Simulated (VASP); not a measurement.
Method: PBE GGA, VASP's PBE PAW potentials (set 64) (plane waves; VASP).

Input for VASP

**INCAR**
```
! general
SYSTEM =Mg2Sn
PREC   =Accurate
ENCUT  =520
LREAL  =.FALSE.
LASPH  =.TRUE.

! electronic loop
EDIFF  =1E-7
NELM   =100
ALGO   =Normal
LMAXMIX=4

! smearing
ISMEAR =1
SIGMA  =0.1

! functional
GGA    =PE

! ions
ISIF   =2

! output
LWAVE  =.FALSE.
LCHARG =.FALSE.
```

### POSCAR
```
Mg2Sn
1
    0.0000000000     3.3341070010     3.3341070010
    3.3341070010     0.0000000000     3.3341070010
    3.3341070010     3.3341070010     0.0000000000
Mg Sn
2 1
Direct
  0.2500000000   0.2500000000   0.2500000000
  0.7500000000   0.7500000000   0.7500000000
  0.0000000000   0.0000000000   0.0000000000
```

KPOINTS:
```
Regular mesh
0
gamma
 9 9 9
0 0 0
```

POTCAR, in this order: Mg Sn_d (PBE.64 set). Program: vasp_std.

The resulting files:

### OUTCAR
```
 ion  position               nearest neighbor table
   1  0.250  0.250  0.250-   3 2.89   3 2.89   3 2.89   3 2.89   2 3.33   2 3.33   2 3.33   2 3.33
                             2 3.33   2 3.33
   2  0.750  0.750  0.750-   3 2.89   3 2.89   3 2.89   3 2.89   1 3.33   1 3.33   1 3.33   1 3.33
                             1 3.33   1 3.33
   3  0.000  0.000  0.000-   2 2.89   2 2.89   2 2.89   1 2.89   2 2.89   1 2.89   1 2.89   1 2.89
  LATTYP: Found a face centered cubic cell.
 ALAT       =     6.6682140020
 Subroutine PRICEL returns:
 Original cell was already a primitive cell.
 Subroutine GETGRP returns: Found 48 space group operations
The static configuration has the point symmetry O_h .
The dynamic configuration has the point symmetry O_h .
 Subroutine INISYM returns: Found 48 space group operations
 Subroutine IBZKPT returns following result:
 Found     35 irreducible k-points:

 Following reciprocal coordinates:
            Coordinates               Weight
  0.000000  0.000000  0.000000      1.000000
  0.111111  0.000000  0.000000      8.000000
  0.222222  0.000000  0.000000      8.000000
  0.333333  0.000000  0.000000      8.000000
  0.444444  0.000000  0.000000      8.000000
  0.111111  0.111111  0.000000      6.000000
  0.222222  0.111111  0.000000     24.000000
  0.333333  0.111111  0.000000     24.000000
  0.444444  0.111111  0.000000     24.000000
 -0.444444  0.111111  0.000000     24.000000
 -0.333333  0.111111  0.000000     24.000000
 -0.222222  0.111111  0.000000     24.000000
 -0.111111  0.111111  0.000000     12.000000
  0.222222  0.222222  0.000000      6.000000
  0.333333  0.222222  0.000000     24.000000
  0.444444  0.222222  0.000000     24.000000
 -0.444444  0.222222  0.000000     24.000000
 -0.333333  0.222222  0.000000     24.000000
 -0.222222  0.222222  0.000000     12.000000
  0.333333  0.333333  0.000000      6.000000
  0.444444  0.333333  0.000000     24.000000
...
```

**OSZICAR**
```
       N       E                     dE             d eps       ncg     rms          rms(c)
DAV:   1     0.878501204493E+02    0.87850E+02   -0.85797E+03   910   0.146E+03
DAV:   2    -0.696890184492E+00   -0.88547E+02   -0.86641E+02   930   0.310E+02
DAV:   3    -0.749834571690E+01   -0.68015E+01   -0.65623E+01  1150   0.833E+01
DAV:   4    -0.767349369431E+01   -0.17515E+00   -0.17512E+00  1127   0.144E+01
DAV:   5    -0.767870681794E+01   -0.52131E-02   -0.52129E-02  1250   0.224E+00    0.333E+00
DAV:   6    -0.745204284916E+01    0.22666E+00   -0.24554E-01  1110   0.219E+00    0.190E+00
DAV:   7    -0.738825389914E+01    0.63789E-01   -0.21533E-01  1090   0.320E+00    0.463E-01
DAV:   8    -0.738956688913E+01   -0.13130E-02   -0.14727E-02  1080   0.163E+00    0.166E-01
DAV:   9    -0.738978532145E+01   -0.21843E-03   -0.13677E-03  1130   0.486E-01    0.368E-02
DAV:  10    -0.738976573026E+01    0.19591E-04   -0.12685E-04  1077   0.753E-02    0.139E-02
DAV:  11    -0.738977599234E+01   -0.10262E-04   -0.42509E-05   998   0.595E-02    0.103E-02
DAV:  12    -0.738977606011E+01   -0.67773E-07   -0.97761E-07  1160   0.130E-02
   1 F= -.73897761E+01 E0= -.73898227E+01  d E =0.139796E-03
```

OUTCAR:
```
------------------------ aborting loop because EDIFF is reached ----------------------------------------
  FORCE on cell =-STRESS in cart. coord.  units (eV):
  Direction    XX          YY          ZZ          XY          YZ          ZX
  --------------------------------------------------------------------------------------
  Total        1.3750179      1.3750179      1.3750179      0.0000000      0.0000000     -0.0000000
  in kB       29.7201060     29.7201060     29.7201060      0.0000000      0.0000000     -0.0000000
  external PRESSURE =      29.7201060 kB  Pullay stress =       0.0000000 kB
  volume of cell :       74.13
      direct lattice vectors                 reciprocal lattice vectors
     0.000000000  3.334107001  3.334107001    -0.149965193  0.149965193  0.149965193
     3.334107001  0.000000000  3.334107001     0.149965193 -0.149965193  0.149965193
     3.334107001  3.334107001  0.000000000     0.149965193  0.149965193 -0.149965193
  FREE ENERGIE OF THE ION-ELECTRON SYSTEM (eV)
  ---------------------------------------------------
  free  energy   TOTEN  =        -7.3897760601 eV

  energy  without entropy=       -7.3899158564  energy(sigma->0) =       -7.38982266
```
(Selected blocks of OUTCAR.)

The compound is Mg2Sn in the antifluorite structure. This cell is one point of a volume scan, at 0.94 of the reference volume.
